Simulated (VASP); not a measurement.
All values below come from PBEsol GGA, VASP's PBE PAW potentials (set 64) (plane waves; VASP).

The input files of a VASP run:

**KPOINTS**
```
k-points along high-symmetry lines
10
Line-mode
Reciprocal
  0.000000   0.000000   0.000000 ! GAMMA
  0.000000   0.000000   0.500000 ! X

  0.000000   0.000000   0.500000 ! X
  0.250000   0.250000   0.250000 ! P

  0.250000   0.250000   0.250000 ! P
  0.000000   0.500000   0.000000 ! N

  0.000000   0.500000   0.000000 ! N
  0.000000   0.000000   0.000000 ! GAMMA

  0.000000   0.000000   0.000000 ! GAMMA
  0.500000   0.500000  -0.500000 ! M

  0.500000   0.500000  -0.500000 ! M
  0.271812   0.728188  -0.271812 ! S

 -0.271812   0.271812   0.271812 ! S_0
  0.000000   0.000000   0.000000 ! GAMMA

  0.000000   0.000000   0.500000 ! X
 -0.043624   0.043624   0.500000 ! R

  0.500000   0.500000  -0.043624 ! G
  0.500000   0.500000  -0.500000 ! M
```

### POSCAR
```
GeRh
1
   -1.7209078279     1.7209078279     4.9428016395
    1.7209078279    -1.7209078279     4.9428016395
    1.7209078279     1.7209078279    -4.9428016395
Rh Ge
2 2
Direct
  0.7429557292   0.7429557292   0.0000000000
  0.4929557292   0.9929557292   0.5000000000
  0.1730442708   0.1730442708   0.0000000000
  0.9230442708   0.4230442708   0.5000000000
```

INCAR:
```
! general
SYSTEM   =  GeRh
PREC     =  Accurate
ENCUT    =  400
LREAL    =  F
LASPH    =  T
ICHARG   =  11

! electronic loop
EDIFF    =  1E-7
NELM     =  100
ALGO     =  Normal
LMAXMIX  =  4

! smearing
ISMEAR   =  0
SIGMA    =  0.05

! functional
GGA      =  PS

! output
LWAVE    =  F
LCHARG   =  F
LORBIT   =  11
```

POTCAR, in this order: Rh_pv Ge_d (PBE.64 set). Program: vasp_std. Read from the step before: CHGCAR.

Output

### OSZICAR
```
       N       E                     dE             d eps       ncg     rms          rms(c)
DAV:   1     0.558924061448E+03    0.55892E+03   -0.27996E+04  8344   0.393E+03
DAV:   2     0.440656574658E+02   -0.51486E+03   -0.50603E+03  6144   0.765E+02
DAV:   3    -0.236789158042E+02   -0.67745E+02   -0.66053E+02  6498   0.196E+02
DAV:   4    -0.268353399211E+02   -0.31564E+01   -0.31144E+01  7392   0.444E+01
DAV:   5    -0.269026911582E+02   -0.67351E-01   -0.67240E-01  6914   0.713E+00
DAV:   6    -0.269052306393E+02   -0.25395E-02   -0.25392E-02  7710   0.125E+00
DAV:   7    -0.269053449732E+02   -0.11433E-03   -0.11433E-03  8232   0.209E-01
DAV:   8    -0.269053456987E+02   -0.72548E-06   -0.72704E-06  7836   0.175E-02
DAV:   9    -0.269053457100E+02   -0.11289E-07   -0.95386E-08  4768   0.194E-03
   1 F= -.26905346E+02 E0= -.26903765E+02  d E =-.316175E-02
```

OUTCAR:
```
 val. band max:       10.0096064378   @ k =   0.5000   0.5000  -0.5000

 cond. band min:      10.0408304961   @ k =   0.5000   0.5000  -0.4493



 k-point     1 :       0.0000    0.0000    0.0000
  band No.  band energies     occupation
      1     -36.3651      2.00000
      2     -36.3651      2.00000
      3     -36.2644      2.00000
      4     -36.1981      2.00000
      5     -36.1981      2.00000
      6     -36.1011      2.00000
      7     -14.6308      2.00000
      8     -14.6274      2.00000
      9     -14.6225      2.00000
     10     -14.6225      2.00000
     11     -14.5848      2.00000
     12     -14.5823      2.00000
     13     -14.5823      2.00000
     14     -14.5746      2.00000
     15     -14.5692      2.00000
     16     -14.5631      2.00000
     17      -2.5967      2.00000
     18       1.7366      2.00000
     19       4.0558      2.00000
     20       6.1746      2.00000
     21       6.7110      2.00000
     22       6.7269      2.00000
     23       6.7269      2.00000
     24       7.3595      2.00000
     25       7.4410      2.00000
     26       7.4410      2.00000
     27       7.5692      2.00000
     28       8.1797      2.00000
     29      10.6834      0.00000
     30      12.6507      0.00000
     31      12.6507      0.00000
     32      13.3491      0.00000
     33      13.3491      0.00000
     34      16.0135      0.00000

 k-point     2 :       0.0000    0.0000    0.0556
  band No.  band energies     occupation
      1     -36.3665      2.00000
      2     -36.3663      2.00000
      3     -36.2635      2.00000
      4     -36.1993      2.00000
      5     -36.1986      2.00000
      6     -36.1019      2.00000
      7     -14.6315      2.00000
      8     -14.6313      2.00000
      9     -14.6228      2.00000
     10     -14.6179      2.00000
     11     -14.5866      2.00000
     12     -14.5822      2.00000
     13     -14.5817      2.00000
     14     -14.5725      2.00000
     15     -14.5676      2.00000
...
```

The density is held fixed in this step, so its total energy and stress have no physical meaning. The bands show a metal: the printed "val. band max" and "cond. band min" are only the levels nearest the Fermi level on either side, not the edges of a gap.

The structure was generated: GeRh was put into the NbAs type (I4_1md), which need not be its known phase. It was relaxed first.
